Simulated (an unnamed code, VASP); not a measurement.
**Cross-check of Te2Mo (2H-MoTe2 3 layers, 2H (AA')) between VASP and the unnamed code**

Aim: how closely do two programs agree when they are given the same cell, functional and k mesh? The cell is taken from a series of runs on this material, whose earlier steps may have relaxed, scaled, displaced or heated it; both programs get it as it stands.

Method: plane waves, with VASP 6.6.1 beside it; PBE with D3(BJ), in the unnamed code.

### 1. Starting point

The cell holds 9 atoms: 6 Te and 3 Mo. Its edges and angles: a = 3.499 Å, b = 3.499 Å, c = 35.335 Å, α = 90.0°, β = 90.0°, γ = 120.0°. Vacuum lies along c.

### 2. The unnamed code: single point, PBE with D3(BJ)

The unnamed code runs on its default PAW (the set named soft_2) files.

A single point takes one fixed geometry, so differences don't come from the geometry; what else differs is listed under the comparison.

input.yaml reads:

```yaml
crystal:
  lattice:
    - [3.4990520848, 0.0, 0.0]
    - [-1.7495260424, 3.0302679946, 0.0]
    - [0.0, 0.0, 35.3346914655]
  atoms:
    - { symbol: Te, position: [0.3333333333, 0.6666666667, 0.2547071908] }
    - { symbol: Mo, position: [0.0, 0.0, 0.3061222011] }
    - { symbol: Te, position: [0.3333333333, 0.6666666667, 0.3575947312] }
    - { symbol: Te, position: [0.0, 0.0, 0.4485938391] }
    - { symbol: Mo, position: [0.3333333333, 0.6666666667, 0.5] }
    - { symbol: Te, position: [0.0, 0.0, 0.5514061609] }
    - { symbol: Te, position: [0.3333333333, 0.6666666667, 0.6424052688] }
    - { symbol: Mo, position: [0.0, 0.0, 0.6938777989] }
    - { symbol: Te, position: [0.3333333333, 0.6666666667, 0.7452928092] }
kpoints:
  mp_grid: { grid: [18, 18, 1] }
  band_path:
    path: [[0, 0, 0], [0.5, 0, 0], [0.33333333, 0.33333333, 0], [0, 0, 0]]
    npoints: 16
hamiltonian:
  xc: pbe
  dispersion: d3bj
scf:
  occupations: { method: fermi_dirac, width: 0.02585 }
  convergence: { dr2_threshold: 1.0e-10 }
efield:
  axis: 3
  dipole_correction: true
  ramp_position: 0.97
  ramp_width: 0.06
  amplitude: 0
output:
  dos: { projected: true, e_range: [-6, 5] }
  write_potential: true
  write_density: true
  volumetric_format: npy
  elf: true
```

Run with:

```bash
dft run input.yaml --threads 4 --pin off --max-ram 16384MiB --backend cpu --events-out ev --progress --plain --runs-dir out
```

Numbers of over 12 decimals in the logs are rounded to 6 here.

What it wrote:

```text
Engine: dft, aarch64-unknown-linux-gnu
Pseudopotentials: kind: paw
Pseudopotential: Te, paw, valence charge 16, recommended cutoff 420 eV (normal), Te.paw
Pseudopotential: Mo, paw, valence charge 14, recommended cutoff 420 eV (normal), Mo.paw
Functional definition: PBE
  parameter kappa = 0.804
  parameter beta = 0.066725
  exchange = pbe_x(kappa = kappa, mu = beta*pi^2/3)
  correlation = pbe_c(beta = beta)
Crystal: 9 atoms, lattice volume = 374.656 Å³
Basis set: ecut = 420 eV, 7325 PW (Γ)
Bands: 83, of which v1, the nominal top of the filled ones, is band 69 counted from 1 (68 counted from 0)
Symmetry: 6 space group operations
k-points: 37 of 324 (time reversal used)
Non-local potential: Te, projectors of the file, l = 0: 2, l = 1: 2, l = 2: 2, l = 3: 2
Non-local potential: Mo, projectors of the file, l = 0: 3, l = 1: 2, l = 2: 2, l = 3: 1
PAW form: soft (Blöchl's): semilocal exchange-correlation on the pseudo side does not see the compensation charge
PAW one-centre angular grid: Te, 590 points (default); XC on 64 Gauss nodes
PAW one-centre angular grid: Mo, 590 points (default); XC on 64 Gauss nodes
Initial density: superposition of atomic densities (neutral atoms: chi_scale 0, normalization atom), corrected by the library's trained network
Initial wavefunctions: pseudopotential atomic-orbital guess
Functional: x = pbe(κ = 0.804, μ = 0.219515), c = pbe(β = 0.066725)
SCF iter   1: F=—  HF=-56754.532026 eV  |F-HF|=—  |Δ(HF+E_count)|=         —  Δρ=3.54e-3  dr2=1.22e-1  ethr=1.77e-3  p=-0.000 e·Å  D=-8.26e-15 V/Å  ΔV_dip=0.00 eV  dr2_dipole=3.98e-8  V_vac-E_F(+/−)=4.22/4.22 eV  ⟨swp⟩=8.8  Hψ=12684  notcnv=0  defer=6
efield: sawtooth ramp at fractional position 0.9700 (set: `efield.ramp_position`, or a place that a band, a saddle search or an elastic batch's reference lends), width 0.0600; the density the first Hamiltonian is built on has a dipole p = -0.000 e·Å; the dipole correction subtracts the counter field D = -8.26e-15 V/Å, which shifts the + side's vacuum level by +0.00 eV against the − side's; the planar-averaged density in the ramp window peaks in size at 4.0e-5 e/Å³
preconditioner: auto → Resta (q_TF=auto, 2.310 Å⁻¹)  ε∞=4.8  [insulator: Δε(μ)=0.707 eV  Ē_g=7.201 eV  σ=0.026 eV  W_gap=1.00  n_scr=90 (ndim 8)  ℏωp=14.1 eV  f_vac=0.412  D(μ)=0.00/eV (n_scr^D=0)  ε∞_Penn≈4.8  vacuum switching on, ρ_ref=3.8e-3 e/Å³]
SCF iter   2: F=—  HF=-56754.537838 eV  |F-HF|=—  |Δ(HF+E_count)|=   5.81e-3  Δρ=2.17e-3  dr2=5.91e-2  ethr=8.87e-5  p=-0.000 e·Å  D=-2.02e-5 V/Å  ΔV_dip=0.00 eV  dr2_dipole=1.35e-7  V_vac-E_F(+/−)=4.47/4.47 eV  ⟨swp⟩=3.0  Hψ=4937  notcnv=0  defer=219
SCF iter   3: F=—  HF=-56754.536688 eV  |F-HF|=—  |Δ(HF+E_count)|=   1.15e-3  Δρ=1.50e-3  dr2=4.04e-3  ethr=4.28e-5  p=0.000 e·Å  D=2.74e-6 V/Å  ΔV_dip=-0.00 eV  dr2_dipole=2.49e-9  V_vac-E_F(+/−)=4.33/4.33 eV  ⟨swp⟩=2.2  Hψ=3750  notcnv=0  defer=215
SCF iter   4: F=—  HF=-56754.541075 eV  |F-HF|=—  |Δ(HF+E_count)|=   4.39e-3  Δρ=7.57e-4  dr2=6.65e-3  ethr=2.93e-6  p=-0.000 e·Å  D=-6.09e-6 V/Å  ΔV_dip=0.00 eV  dr2_dipole=1.45e-8  V_vac-E_F(+/−)=4.30/4.30 eV  ⟨swp⟩=2.6  Hψ=4527  notcnv=0  defer=215
SCF iter   5: F=—  HF=-56754.540675 eV  |F-HF|=—  |Δ(HF+E_count)|=   4.00e-4  Δρ=8.63e-5  dr2=4.33e-5  ethr=2.93e-6  p=-0.000 e·Å  D=-1.48e-6 V/Å  ΔV_dip=0.00 eV  dr2_dipole=3.59e-10  V_vac-E_F(+/−)=4.30/4.30 eV  ⟨swp⟩=2.0  Hψ=3464  notcnv=0  defer=215
SCF iter   6: F=—  HF=-56754.540702 eV  |F-HF|=—  |Δ(HF+E_count)|=   2.66e-5  Δρ=4.37e-5  dr2=1.47e-5  ethr=3.14e-8  p=0.000 e·Å  D=9.78e-7 V/Å  ΔV_dip=-0.00 eV  dr2_dipole=3.25e-10  V_vac-E_F(+/−)=4.29/4.29 eV  ⟨swp⟩=3.3  Hψ=5259  notcnv=0  defer=211
SCF iter   7: F=—  HF=-56754.540710 eV  |F-HF|=—  |Δ(HF+E_count)|=   8.49e-6  Δρ=4.34e-5  dr2=2.44e-5  ethr=1.07e-8  p=-0.000 e·Å  D=-1.70e-6 V/Å  ΔV_dip=0.00 eV  dr2_dipole=1.12e-9  V_vac-E_F(+/−)=4.29/4.29 eV  ⟨swp⟩=2.0  Hψ=3731  notcnv=0  defer=211
SCF iter   8: F=—  HF=-56754.540703 eV  |F-HF|=—  |Δ(HF+E_count)|=   7.06e-6  Δρ=1.04e-5  dr2=6.40e-7  ethr=1.07e-8  p=0.000 e·Å  D=3.02e-7 V/Å  ΔV_dip=-0.00 eV  dr2_dipole=1.56e-11  V_vac-E_F(+/−)=4.29/4.29 eV  ⟨swp⟩=2.0  Hψ=3521  notcnv=0  defer=211
SCF iter   9: F=—  HF=-56754.540820 eV  |F-HF|=—  |Δ(HF+E_count)|=   1.17e-4  Δρ=2.96e-6  dr2=4.93e-8  ethr=4.64e-10  p=-0.000 e·Å  D=-2.73e-7 V/Å  ΔV_dip=0.00 eV  dr2_dipole=3.32e-11  V_vac-E_F(+/−)=4.29/4.29 eV  ⟨swp⟩=3.0  Hψ=5860  notcnv=0  defer=211
SCF iter  10: F=—  HF=-56754.540820 eV  |F-HF|=—  |Δ(HF+E_count)|=   2.70e-8  Δρ=1.08e-6  dr2=1.02e-8  ethr=3.57e-11  p=0.000 e·Å  D=1.22e-6 V/Å  ΔV_dip=-0.00 eV  dr2_dipole=6.56e-10  V_vac-E_F(+/−)=4.29/4.29 eV  ⟨swp⟩=2.0  Hψ=4860  notcnv=0  defer=211
SCF iter  11: F=—  HF=-56754.540820 eV  |F-HF|=—  |Δ(HF+E_count)|=   2.24e-9  Δρ=1.04e-6  dr2=1.90e-8  ethr=7.40e-12  p=-0.000 e·Å  D=-2.89e-6 V/Å  ΔV_dip=0.00 eV  dr2_dipole=3.46e-9  V_vac-E_F(+/−)=4.29/4.29 eV  ⟨swp⟩=2.1  Hψ=4903  notcnv=0  defer=211
SCF iter  12: F=—  HF=-56754.540820 eV  |F-HF|=—  |Δ(HF+E_count)|=   2.29e-9  Δρ=3.19e-7  dr2=8.38e-10  ethr=7.40e-12  p=0.000 e·Å  D=5.88e-7 V/Å  ΔV_dip=-0.00 eV  dr2_dipole=1.45e-10  V_vac-E_F(+/−)=4.29/4.29 eV  ⟨swp⟩=2.0  Hψ=3503  notcnv=0  defer=211
SCF iter  13: F=—  HF=-56754.540820 eV  |F-HF|=—  |Δ(HF+E_count)|=   1.00e-9  Δρ=1.94e-7  dr2=5.05e-10  ethr=1.00e-12  p=-0.000 e·Å  D=-1.86e-7 V/Å  ΔV_dip=0.00 eV  dr2_dipole=1.20e-11  V_vac-E_F(+/−)=4.29/4.29 eV  ⟨swp⟩=2.3  Hψ=3635  notcnv=0  defer=211
SCF iter  14: F=-56754.540820 eV  HF=-56754.540820 eV  |F-HF|=1.67e-10  |Δ(HF+E_count)|=  3.64e-11  Δρ=5.88e-8  dr2=2.43e-11  ethr=1.00e-12  p=0.000 e·Å  D=5.15e-8 V/Å  ΔV_dip=-0.00 eV  dr2_dipole=6.71e-13  V_vac-E_F(+/−)=4.29/4.29 eV  ⟨swp⟩=10.9  Hψ=11542  notcnv=0
SCF 1 converged in 14 iterations: F = -56754.540820 eV  dr2 = 2.43e-11
  greatest PAW one-centre occupation: 0.998 electrons in one spin orbital (limit 2), on the Mo atom at site 4 (counted from 0), in its partial waves of l = 0
NSCF: frozen V_eff on 49 k-points
efield: sawtooth ramp at fractional position 0.9700 (kept from the solve that this one continues, or follows in the run), width 0.0600; the density the first Hamiltonian is built on has a dipole p = 0.000 e·Å; the dipole correction subtracts the counter field D = 5.15e-8 V/Å, which shifts the + side's vacuum level by -0.00 eV against the − side's; the planar-averaged density in the ramp window peaks in size at 7.4e-6 e/Å³
WARN: The output density's exchange-correlation potential varies sharply where the density is thin. Do not read a vacuum level from v_tot or v_xc, or from such a field of the output density. On a cell that repeats whose density bears no net charge and no dipole along the vacuum's axis use v_es (v_loc + v_h of the components); under efield.dipole_correction with no amplitude use v_es + v_field, which holds any externa [...]
SCF converged after 14 iterations
Free energy (F): -56754.540820 eV
Harris-Foulkes:  -56754.540820 eV  (|F-HF|=1.67e-10)
Internal energy: -56754.540820 eV  (E = F + TS)
E sigma→0 (E₀):  -56754.540820 eV
Entropy (-TS):   -0.000000 eV (-0.000 meV/atom)
Fermi energy:    6.005115 eV
Dipole field:    D = -0.000001 V/Å  (p = -0.000002 e·Å, saw-weighted, corrected)
Work function:   Φ+ = 4.2869 eV   Φ− = 4.2869 eV
Levels:          The Fermi level and band energies are counted from a zero that moves with the ramp; work functions are not
--- Per-component energies (eV) ---
  E_band       = -2663.118008
  E_kinetic    = 2415.064316
  E_local      = -187628.900036  (includes V_loc(G=0)·N_el)
  E_nonlocal   = -1428.957418
  E_hartree    = 94005.799818
  E_xc         = -1299.346142
  E_vxc        = -1316.326031  (∫ρ·V_xc dr)
  E_paw        = -37580.931275  (= ΣΔE_a)
  E_vpaw       = -2715.596930  (= ΣTr[D̂ρ^β])
  E_aug_tail   = -0.000892  (compensation charges beyond the density's cutoff)
  E_efield     = 0.000000  (sawtooth field / dipole correction)
  E_vefield    = 0.000000  (∫n·V_field dr)
  E_ewald      = 74767.240350
  E_disp       = -4.509540  (pairwise vdW)
  E_smearing   = -0.000000  (= −TS)
  E_closure    = 0.000000  (closes the sum)
  Σ components = -56754.540820   (vs F -56754.540820, Δ=0.00e0)
--- Band table (eV; the first three rows and the last of 37) ---
  k-point 0: bands = [... 65 lower, 4.6576, 4.6847, 5.5781, 5.6494, 8.5466, 8.5466, 8.6052, 8.6052, ... 10 higher]
  k-point 1: bands = [... 65 lower, 4.7212, 4.7471, 5.6014, 5.6156, 8.3522, 8.4061, 8.4972, 8.5511, ... 10 higher]
  k-point 2: bands = [... 65 lower, 4.7779, 4.7890, 5.4808, 5.5618, 8.0114, 8.0117, 8.0598, 8.0614, ... 10 higher]
  k-point 36: bands = [... 65 lower, 3.7383, 5.3206, 5.4303, 5.5431, 6.6581, 6.6631, 6.6693, 6.8070, ... 10 higher]
```

Run time: 73 s. Hardware: 4 threads of Arm Neoverse V2, shared host; peak memory 1.7 GiB.

In the SCF lines HF is the Harris–Foulkes energy and dr2 the Hartree energy of the density residual, in eV; the loop may stop once dr2 is under the threshold and the program's other checks hold. Hψ counts applications of the Hamiltonian.

### 3. VASP: single point, PBE with D3(BJ)

The same cell, functional, mesh and smearing now go to VASP, with its own data sets.

Lines of VASP's logs that name or quote its potential files are left out.

INCAR reads:

```
SYSTEM = Te2Mo
PREC = Accurate
ENCUT = 400
EDIFF = 1E-06
NELM = 120
ISMEAR = -1
SIGMA = 0.02585
LREAL = .FALSE.
ALGO = Normal
GGA = PE
IVDW = 12
NBANDS = 48
LASPH = .TRUE.
LORBIT = 11
LWAVE = .FALSE.
LCHARG = .FALSE.
ISIF = 2
LDIPOL = .TRUE.
IDIPOL = 3
DIPOL = 0.5 0.5 0.5
LVHAR = .TRUE.
GGA_COMPAT = .FALSE.
EFERMI = MIDGAP
NELMDL = -8
KPAR = 2
```

POSCAR reads:

```
Te2Mo
1.0
    3.4990520848      0.0000000000      0.0000000000
   -1.7495260424      3.0302679946      0.0000000000
    0.0000000000      0.0000000000     35.3346914655
Te Mo
6 3
Direct
    0.3333333333      0.6666666667      0.2547071908
    0.3333333333      0.6666666667      0.3575947312
    0.0000000000      0.0000000000      0.4485938391
    0.0000000000      0.0000000000      0.5514061609
    0.3333333333      0.6666666667      0.6424052688
    0.3333333333      0.6666666667      0.7452928092
    0.0000000000      0.0000000000      0.3061222011
    0.3333333333      0.6666666667      0.5000000000
    0.0000000000      0.0000000000      0.6938777989
```

KPOINTS reads:

```
Automatic mesh
0
Gamma
18 18 1
0 0 0
```

The projector-augmented-wave data sets are Te and Mo_sv (PBE family, release 64).

Run with:

```bash
mpirun -np 2 vasp_std
```

What it wrote:

```text
[banner, memory and clock lines left out]
running    2 mpi-ranks, on    1 nodes
 distrk:  each k-point on    1 cores,    2 groups
 distr:  one band on    1 cores,    1 groups

 POSCAR found type information on POSCAR TeMo
 POSCAR found :  2 types and       9 ions
 LDA part: xc-table for (Slater+PW92), standard interpolation
 POSCAR, INCAR and KPOINTS ok, starting setup
 FFT: planning ... GRIDC
 FFT: planning ... GRID_SOFT
 FFT: planning ... GRID
 WAVECAR not read
 entering main loop
       N       E                     dE             d eps       ncg     rms          rms(c)
DAV:   1     0.491821369711E+03    0.49182E+03   -0.35764E+04  4704   0.111E+03
DAV:   2    -0.195662214441E+02   -0.51139E+03   -0.49600E+03  4384   0.276E+02
DAV:   3    -0.542174965971E+02   -0.34651E+02   -0.33772E+02  4440   0.607E+01
DAV:   4    -0.557985622140E+02   -0.15811E+01   -0.15672E+01  5296   0.120E+01
DAV:   5    -0.558302666046E+02   -0.31704E-01   -0.31638E-01  4744   0.186E+00
DAV:   6    -0.558312220751E+02   -0.95547E-03   -0.95483E-03  5504   0.291E-01
DAV:   7    -0.558312396100E+02   -0.17535E-04   -0.17532E-04  4696   0.423E-02
DAV:   8    -0.558312402069E+02   -0.59684E-06   -0.59676E-06  4464   0.703E-03    0.267E+01
DAV:   9    -0.546434234288E+02    0.11878E+01   -0.10061E+01  3960   0.140E+01    0.109E+01
DAV:  10    -0.547173578679E+02   -0.73934E-01   -0.95166E+00  3832   0.121E+01    0.813E+00
DAV:  11    -0.539255662144E+02    0.79179E+00   -0.24051E+00  4040   0.641E+00    0.408E+00
DAV:  12    -0.539439809780E+02   -0.18415E-01   -0.62708E-01  4544   0.296E+00    0.196E+00
DAV:  13    -0.539135967662E+02    0.30384E-01   -0.11202E-01  4112   0.151E+00    0.573E-01
DAV:  14    -0.539142559260E+02   -0.65916E-03   -0.12549E-02  4928   0.451E-01    0.411E-01
[...]
DAV:  21    -0.539136789746E+02   -0.89336E-04   -0.99903E-06  3840   0.104E-02    0.123E-02
DAV:  22    -0.539137610711E+02   -0.82097E-04   -0.19074E-05  3568   0.105E-02    0.188E-02
DAV:  23    -0.539137887940E+02   -0.27723E-04   -0.26631E-06  3336   0.472E-03    0.144E-02
DAV:  24    -0.539138154044E+02   -0.26610E-04   -0.12076E-06  2600   0.308E-03    0.965E-03
DAV:  25    -0.539138288799E+02   -0.13476E-04   -0.12586E-06  2864   0.417E-03    0.346E-03
DAV:  26    -0.539138363589E+02   -0.74790E-05   -0.53062E-07  2496   0.202E-03    0.178E-03
DAV:  27    -0.539138384314E+02   -0.20725E-05   -0.21729E-07  2344   0.140E-03    0.240E-03
DAV:  28    -0.539138391298E+02   -0.69838E-06   -0.51397E-08  1992   0.698E-04
   1 F= -.58422592E+02 E0= -.58422592E+02  d E =-.296131E-07
```

Hardware: 2 MPI ranks of AMD EPYC 7R43 (Zen 3), shared host.

(Continued in part 2 of 2.)

[Lines on the potential files, build, host, timing and source positions are cut from VASP's logs without a mark.]

[Logs are printed without paths, hosts, clocks, repeated set-up lines and the standing remarks that a program may print on its own settings, such as how far it seeks lower states.]

[Hosts, paths, dates, database ids (printed as entryN), source tags and the programs' standing remarks are cut or masked in the printed files.]

[VASP runs that did not converge can be left out without a line of their own.]
